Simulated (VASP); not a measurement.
# Au (I4/mmm) in VASP: further runs

Runs on Au. Level: PBE. Tasks: single point.

Everything below comes from runs of VASP 6.6.1. Logs are shortened: lines on timing, memory, paths and dates and some standing lists are left out, and cuts for length are marked.

## 1. The structure

Symmetry: I4/mmm, No. 139, tetragonal system. Conventional cell: a = 2.980 Å, b = 2.980 Å, c = 4.049 Å, α = 90.00°, β = 90.00°, γ = 90.00°. Au (site symmetry 4/mmm) has 12 Au at 2.92 to 2.98 Å as nearest neighbours.

The cell was built by a generator and needn't be a form met in nature.

## 2. Single point, PBE

INCAR

```
SYSTEM = Au
PREC     = Accurate       ! precision mode
ENCUT    = 520            ! plane-wave cutoff, eV
EDIFF    = 1E-6           ! SCF threshold, eV
ISMEAR   = -1             ! smearing method
SIGMA    = 0.1            ! smearing width, eV
LREAL    = .False.        ! projectors in reciprocal space
LASPH    = .True.         ! aspherical terms in the spheres
NELM     = 80             ! most SCF steps
ALGO     = Normal         ! electronic algorithm
ISIF     = 2              ! what is computed and relaxed
LWAVE    = .False.        ! write WAVECAR
LCHARG   = .False.        ! write CHGCAR
GGA      = PE             ! functional
NBANDS   = 18             ! bands
```

KPOINTS

```
Automatic mesh
0
Gamma
  12 12 8
  0 0 0
```

POSCAR

```
Au
1.0
    2.9800000000      0.0000000000      0.0000000000
    0.0000000000      2.9800000000      0.0000000000
    0.0000000000      0.0000000000      4.0486726721
Au
2
Direct
    0.0000000000      0.0000000000      0.0000000000
    0.5000000000      0.5000000000      0.5000000000
```

Potentials or basis: VASP PAW PBE potentials, release 64 (Au).

Launch:

```bash
cat potpaw_PBE.64/Au/POTCAR > POTCAR
mpirun -np 1 vasp_std > vasp.out
```

OUTCAR:

```text
SYSTEM = Au
   PREC = Accurate
   ENCUT = 520
   EDIFF = 1E-6
   ISMEAR = -1
   LREAL = .False.
   LASPH = .True.
   NELM = 80
   ISIF = 2
   GGA = PE

 ion  position               nearest neighbor table
   1  0.000  0.000  0.000-   2 2.92   2 2.92   2 2.92   2 2.92   2 2.92   2 2.92   2 2.92   2 2.92

   2  0.500  0.500  0.500-   1 2.92   1 2.92   1 2.92   1 2.92   1 2.92   1 2.92   1 2.92   1 2.92

  LATTYP: Found a simple tetragonal cell.
 ALAT       =     2.9800000000
 C/A-ratio  =     1.3586149906

  Lattice vectors:

 A1 = (   2.9800000000,   0.0000000000,   0.0000000000)
 A2 = (   0.0000000000,   2.9800000000,   0.0000000000)
 A3 = (   0.0000000000,   0.0000000000,   4.0486726721)

Analysis of symmetry for initial positions (statically):
=====================================================================
 Subroutine PRICEL returns following result:

  LATTYP: Found a body centered tetragonal cell.
 ALAT       =     2.9800000000
 C/A-ratio  =     1.3586149906

  Lattice vectors:

 A1 = (  -1.4900000000,  -1.4900000000,  -2.0243363361)
 A2 = (   1.4900000000,   1.4900000000,  -2.0243363360)
 A3 = (   1.4900000000,  -1.4900000000,   2.0243363360)

   2 primitive cells build up your supercell.

 Routine SETGRP: Setting up the symmetry group for a
 simple tetragonal supercell.

 Subroutine GETGRP returns: Found 16 space group operations
 (whereof 16 operations were pure point group operations)
 out of a pool of 16 trial point group operations.

The static configuration has the point symmetry D_4h.

Analysis of symmetry for dynamics (positions and initial velocities):
=====================================================================
 Subroutine PRICEL returns following result:

  LATTYP: Found a body centered tetragonal cell.
 ALAT       =     2.9800000000
 C/A-ratio  =     1.3586149906

  Lattice vectors:

 A1 = (  -1.4900000000,  -1.4900000000,  -2.0243363361)
 A2 = (   1.4900000000,   1.4900000000,  -2.0243363360)
 A3 = (   1.4900000000,  -1.4900000000,   2.0243363360)

   2 primitive cells build up your supercell.

 Routine SETGRP: Setting up the symmetry group for a
 simple tetragonal supercell.

 Subroutine GETGRP returns: Found 16 space group operations
 (whereof 16 operations were pure point group operations)
 out of a pool of 16 trial point group operations.

The dynamic configuration has the point symmetry D_4h.

 Subroutine INISYM returns: Found 16 space group operations
 (whereof 16 operations are pure point group operations),
 and found     2 'primitive' translations

----------------------------------------------------------------------------------------

                                     Primitive cell

  volume of cell :      17.9769

  direct lattice vectors                    reciprocal lattice vectors
    -1.490000000 -1.490000000 -2.024336336     0.000000000 -0.335570470 -0.246994529
     1.490000000  1.490000000 -2.024336336     0.335570470  0.000000000 -0.246994529
     1.490000000 -1.490000000  2.024336336     0.335570470 -0.335570470  0.000000000

  length of vectors
     2.922009172  2.922009172  2.922009172     0.416669938  0.416669938  0.474568310

  position of ions in fractional coordinates (direct lattice)
     0.000000000  0.000000000  0.000000000

  ion indices of the primitive-cell ions
   primitive index   ion index
                 1           1

----------------------------------------------------------------------------------------

 KPOINTS: Automatic mesh

Automatic generation of k-mesh.
 Grid dimensions read from file:
 generate k-points for:   12   12    8

 Generating k-lattice:

  Cartesian coordinates                     Fractional coordinates (reciprocal lattice)
     0.027964206  0.000000000  0.000000000     0.083333333  0.000000000  0.000000000
     0.000000000  0.027964206  0.000000000     0.000000000  0.083333333  0.000000000
     0.000000000  0.000000000  0.030874316     0.000000000  0.000000000  0.125000000

  Length of vectors
     0.027964206  0.027964206  0.030874316

  Shift w.r.t. Gamma in fractional coordinates (k-lattice)
     0.000000000  0.000000000  0.000000000

 Subroutine IBZKPT returns following result:
 ===========================================

 Found    140 irreducible k-points:

 Following reciprocal coordinates:
            Coordinates               Weight
  0.000000  0.000000  0.000000      1.000000
  0.083333  0.000000  0.000000      4.000000
  0.166667  0.000000  0.000000      4.000000
  0.250000  0.000000  0.000000      4.000000
  0.333333  0.000000  0.000000      4.000000
  0.416667  0.000000  0.000000      4.000000
[... 16 lines left out ...]
  0.333333  0.333333  0.000000      4.000000
  0.416667  0.333333  0.000000      8.000000
 [... further k-points ...]
   k-points           NKPTS =    140   k-points in BZ     NKDIM =    140   number of bands    NBANDS=     18
   number of dos      NEDOS =    301   number of ions     NIONS =      2
   total plane-waves  NPLWV =  17280
   dimension x,y,z NGX =    24 NGY =   24 NGZ =   30
   dimension x,y,z NGXF=    48 NGYF=   48 NGZF=   60
   ions per type =               2
   NGX,Y,Z   is equivalent  to a cutoff of  13.39, 13.39, 12.32 a.u.
   NGXF,Y,Z  is equivalent  to a cutoff of  26.78, 26.78, 24.64 a.u.
 SYSTEM =  Au
   PREC   = accura    normal or accurate (medium, high low for compatibility)
   ISTART =      0    job   : 0-new  1-cont  2-samecut
   ICHARG =      2    charge: 1-file 2-atom 10-const
   ISPIN  =      1    spin polarized calculation?
   LNONCOLLINEAR =      F non collinear calculations
   LSORBIT =      F    spin-orbit coupling
   LASPH  =      T    aspherical Exc in radial PAW
   ENCUT  =  520.0 eV  38.22 Ry    6.18 a.u.   5.54  5.54  7.53*2*pi/ulx,y,z
   NELM   =     80;   NELMIN=  2; NELMDL= -5     # of ELM steps
   EDIFF  = 0.1E-05   stopping-criterion for ELM
   LREAL  =      F    real-space projection
[... 7 lines left out ...]
   TEBEG  =    0.0;   TEEND  =   0.0 temperature during run
   PSTRESS=    0.0 pullay stress
   NELECT =      22.0000    total number of electrons
   NUPDOWN=      -1.0000    fix difference up-down
   EMIN   =  10.00;   EMAX   =-10.00  energy-range for DOS
   EFERMI =   0.00;   METHOD = LEGACY
   ISMEAR =    -1;   SIGMA  =   0.10  broadening in eV -4-tet -1-fermi 0-gaus
   EFERMI_NEDOS =   21; number of points for ismear=-14 and -15
   IALGO  =     38    algorithm
   IMIX   =      4    mixing-type and parameters
     AMIX     =   0.40;   BMIX     =  1.00
     AMIX_MAG =   1.60;   BMIX_MAG =  1.00
  volume/ion in A,a.u.               =      17.98       121.31
  Fermi-wavevector in a.u.,A,eV,Ry     =   1.389848  2.626432 26.282070  1.931678
  Thomas-Fermi vector in A             =   2.513840
   LORBIT       =      0    0 simple, 1 ext, 2 COOP (PROOUT), +10 PAW based schemes
   GGA     = PE    functional components
   LHFCALC =     F    Hartree Fock is set to
   AEXX    =    0.0000 exact exchange contribution
   IVDW    =     0    specifies the selected vdW correction
   LEPSILON=     F    determine dielectric tensor
   LRPA    =     F    only Hartree local field effects (RPA)
 non-spin polarized calculation
  energy-cutoff  :      520.00
  volume of cell :       35.95
 maximum number of plane-waves:       987
 NGX is ok and might be reduce to    24
   NGX = 11   NGY = 11   NGZ = 15

 number of electron      21.9999999 magnetization

 Free energy of the ion-electron system (eV)
  ---------------------------------------------------
  ext. energy  EPLUGINS =         0.00000000
  ---------------------------------------------------
  free energy    TOTEN  =        -6.45083841 eV

  energy without entropy =       -6.43486825  energy(sigma->0) =       -6.44285333

 E-fermi :   8.6175     XC(G=0): -12.3986

 val. band max:        8.5056484080   @ k =   0.5000   0.2500   0.0000
 cond. band min:       8.6363093772   @ k =   0.4167   0.4167   0.1250
 fundamental gap:      0.1306609692
 Fermi energy:         8.6175182781

 k-point     1 :       0.0000    0.0000    0.0000
  band No.  band energies     occupation
      1      -0.6947      2.00000
      2       2.0617      2.00000
      3       2.3217      2.00000
      4       4.0909      2.00000
      5       4.0909      2.00000
      6       4.4116      2.00000
[... 10 lines left out ...]
     17      24.8435      0.00000
     18      26.6864      0.00000

 k-point     2 :       0.0833    0.0000    0.0000
  band No.  band energies     occupation
      1      -0.5448      2.00000
      2       2.1511      2.00000
      3       2.4053      2.00000
      4       4.0466      2.00000
      5       4.1375      2.00000
      6       4.4683      2.00000
[... 10 lines left out ...]
     17      25.3379      0.00000
     18      25.8950      0.00000

 k-point     3 :       0.1667    0.0000    0.0000
  band No.  band energies     occupation
      1      -0.1084      2.00000
      2       2.3585      2.00000
      3       2.6830      2.00000
      4       3.9322      2.00000
      5       4.2746      2.00000
      6       4.5969      2.00000
[... 10 lines left out ...]
     17      24.3230      0.00000
     18      25.6701      0.00000

 k-point     4 :       0.2500    0.0000    0.0000
  band No.  band energies     occupation
      1       0.5713      2.00000
      2       2.6143      2.00000
      3       3.1162      2.00000
      4       3.7954      2.00000
      5       4.4945      2.00000
      6       4.6612      2.00000
[... 375 lines left out ...]
      4       2.8923      2.00000
      5       4.6648      2.00000
      6       4.6648      2.00000
[... 10 lines left out ...]
     17      19.8377      0.00000
     18      19.8377      0.00000

 k-point    23 :       0.3333    0.3333    0.0000
  band No.  band energies     occupation
      1       2.1583      2.00000
      2       2.6787      2.00000
      3       2.7062      2.00000
      4       3.0025      2.00000
      5       4.8031      2.00000
      6       5.6936      2.00000
[... 10 lines left out ...]
     17      20.7924      0.00000
     18      21.0086      0.00000

 k-point    24 :       0.4167    0.3333    0.0000
  band No.  band energies     occupation
      1       2.2082      2.00000
      2       2.4464      2.00000
      3       2.5797      2.00000
      4       2.7246      2.00000
      5       5.2928      2.00000
      6       5.8200      2.00000
[... 10 lines left out ...]
     17      19.8695      0.00000
     18      19.9279      0.00000

 [... further k-points ...]
[... 5 lines left out ...]
  --------------------------------------------------------------------------------------
  -------------------------------------------------------------------------------------
  Total       -0.0519999     -0.0519999     -0.0523921      0.0000000      0.0000000      0.0000000
  in kB       -2.3172254     -2.3172254     -2.3347028      0.0000000      0.0000000      0.0000000
  external PRESSURE =      -2.3230512 kB  Pullay stress =       0.0000000 kB

 VOLUME and BASIS-vectors are now :
 -----------------------------------------------------------------------------
  energy-cutoff  :      520.00
  volume of cell :       35.95
      direct lattice vectors                 reciprocal lattice vectors
     2.980000000  0.000000000  0.000000000     0.335570470  0.000000000  0.000000000
     0.000000000  2.980000000  0.000000000     0.000000000  0.335570470  0.000000000
     0.000000000  0.000000000  4.048672672     0.000000000  0.000000000  0.246994529

 POSITION                                       TOTAL-FORCE (eV/Angst)
 -----------------------------------------------------------------------------------
      0.00000      0.00000      0.00000         0.000000     -0.000000      0.000000
      1.49000      1.49000      2.02434        -0.000000      0.000000     -0.000000
 -----------------------------------------------------------------------------------
    total drift:                                0.000000      0.000000     -0.000000

  FREE ENERGIE OF THE ION-ELECTRON SYSTEM (eV)
  ---------------------------------------------------
  free  energy   TOTEN  =        -6.4508384060 eV

  energy  without entropy=       -6.4348682532  energy(sigma->0) =       -6.44285333
```

Run time: 58 s. Hardware: 1 thread of AMD EPYC 7R43 (Zen 3), shared host; peak memory 0.17 GiB.

Results:

- Free energy: -6.4508 eV
- Pressure: -0.2 GPa
- Band gap on the k mesh: none (metal or under the smearing width)

The run has no spin-orbit coupling, so splittings on Au are missing.

## 3. Single point, PBE

This run uses another cell than the first one, of 18.30 Å³/atom, 1.018 times its volume.

INCAR

```
  PREC = Accurate
  ENCUT = 520
  EDIFF = 1E-6
  ISMEAR = -1
  SIGMA = 0.1
  LREAL = False
  LASPH = True
  NELM = 60
  ALGO = Normal
  ISIF = 2
  LWAVE = False
  LCHARG = False
  GGA = PE
  NBANDS = 18
```

KPOINTS

```
Automatic mesh
0
Gamma
  12 12 8
```

Changes to POSCAR since step 2:

```diff
@@ -4,3 +4,3 @@
     0.0000000000      2.9800000000      0.0000000000
-    0.0000000000      0.0000000000      4.0486726721
+    0.0000000000      0.0000000000      4.1219505089
 Au
```

Potentials or basis: VASP PAW PBE potentials, release 64 (Au).

Launch:

```bash
cat potpaw_PBE.64/Au/POTCAR > POTCAR
mpirun -np 1 vasp_std > vasp.out
```

OUTCAR:

```text
PREC = Accurate
   ENCUT = 520
   EDIFF = 1E-6
   ISMEAR = -1
   LREAL = False
   LASPH = True
   NELM = 60
   ISIF = 2
   GGA = PE

 ion  position               nearest neighbor table
   1  0.000  0.000  0.000-   2 2.95   2 2.95   2 2.95   2 2.95   2 2.95   2 2.95   2 2.95   2 2.95

   2  0.500  0.500  0.500-   1 2.95   1 2.95   1 2.95   1 2.95   1 2.95   1 2.95   1 2.95   1 2.95

  LATTYP: Found a simple tetragonal cell.
 ALAT       =     2.9800000000
 C/A-ratio  =     1.3832048688

  Lattice vectors:

 A1 = (   2.9800000000,   0.0000000000,   0.0000000000)
 A2 = (   0.0000000000,   2.9800000000,   0.0000000000)
 A3 = (   0.0000000000,   0.0000000000,   4.1219505089)

Analysis of symmetry for initial positions (statically):
=====================================================================
 Subroutine PRICEL returns following result:

  LATTYP: Found a body centered tetragonal cell.
 ALAT       =     2.9800000000
 C/A-ratio  =     1.3832048688

  Lattice vectors:

[... 174 lines left out ...]
 number of electron      21.9999999 magnetization

 Free energy of the ion-electron system (eV)
  ---------------------------------------------------
  ext. energy  EPLUGINS =         0.00000000
  ---------------------------------------------------
  free energy    TOTEN  =        -6.44473874 eV

  energy without entropy =       -6.42685998  energy(sigma->0) =       -6.43579936

 E-fermi :   8.3439     XC(G=0): -12.2928

 val. band max:        8.3104044473   @ k =   0.5000   0.2500   0.0000
 cond. band min:       8.3940711650   @ k =   0.1667   0.0000   0.2500
 fundamental gap:      0.0836667177
 Fermi energy:         8.3438816020

 k-point     1 :       0.0000    0.0000    0.0000
  band No.  band energies     occupation
      1      -0.7950      2.00000
      2       1.9203      2.00000
      3       2.1855      2.00000
      4       3.9441      2.00000
      5       3.9441      2.00000
      6       4.1220      2.00000
[... 481 lines left out ...]
      5       5.1123      2.00000
      6       5.6175      2.00000
[... 10 lines left out ...]
     17      19.4279      0.00000
     18      19.4664      0.00000

 [... further k-points ...]
[... 5 lines left out ...]
  --------------------------------------------------------------------------------------
  -------------------------------------------------------------------------------------
  Total       -0.5590161     -0.5590161     -0.6639611      0.0000000      0.0000000      0.0000000
  in kB      -24.4680617    -24.4680617    -29.0614939      0.0000000      0.0000000      0.0000000
  external PRESSURE =     -25.9992058 kB  Pullay stress =       0.0000000 kB

 VOLUME and BASIS-vectors are now :
 -----------------------------------------------------------------------------
  energy-cutoff  :      520.00
  volume of cell :       36.60
      direct lattice vectors                 reciprocal lattice vectors
     2.980000000  0.000000000  0.000000000     0.335570470  0.000000000  0.000000000
     0.000000000  2.980000000  0.000000000     0.000000000  0.335570470  0.000000000
     0.000000000  0.000000000  4.121950509     0.000000000  0.000000000  0.242603592

 POSITION                                       TOTAL-FORCE (eV/Angst)
 -----------------------------------------------------------------------------------
      0.00000      0.00000      0.00000        -0.000000      0.000000      0.000000
      1.49000      1.49000      2.06098         0.000000     -0.000000     -0.000000
 -----------------------------------------------------------------------------------
    total drift:                                0.000000      0.000000     -0.000000

  FREE ENERGIE OF THE ION-ELECTRON SYSTEM (eV)
  ---------------------------------------------------
  free  energy   TOTEN  =        -6.4447387372 eV

  energy  without entropy=       -6.4268599832  energy(sigma->0) =       -6.43579936
```

stdout:

```text
POSCAR found type information on POSCAR Au
 POSCAR found :  1 types and       2 ions
 scaLAPACK will be used
 LDA part: xc-table for (Slater+PW92), standard interpolation
 POSCAR, INCAR and KPOINTS ok, starting setup
 FFT: planning ... GRIDC
 FFT: planning ... GRID_SOFT
 FFT: planning ... GRID
 WAVECAR not read
 entering main loop
```

It took 54 s on 1 thread of AMD EPYC 7R43 (Zen 3), shared host; peak memory 0.17 GiB.

What came out:

```yaml
Free_energy: -6.4447 eV
Pressure: -2.6 GPa
Band_gap_on_the_k_mesh: none (metal or under the smearing width)
```

Stress tensor (GPa, compression positive):
```
-2.45  0.00  0.00
 0.00 -2.45  0.00
 0.00  0.00 -2.91
```

Levels at points of the mesh, in eV from the Fermi level:
```tsv
k point	band 9	band 10	band 11	band 12	band 13	band 14
(0.00, 0.00, 0.00)	-1.99	-1.66	-1.66	1.45	5.52	9.54
(0.50, 0.00, 0.00)	-3.05	-3.05	-0.48	-0.48	8.40	8.40
(0.50, 0.50, 0.00)	-1.61	-1.61	1.09	1.09	5.04	5.04
(0.00, 0.00, 0.50)	-3.29	-3.29	-2.57	-2.57	14.11	14.11
(0.50, 0.00, 0.50)	-1.91	-1.91	-0.64	-0.64	2.69	2.69
(0.50, 0.50, 0.50)	-1.73	-1.73	4.15	4.15	6.10	6.10
```
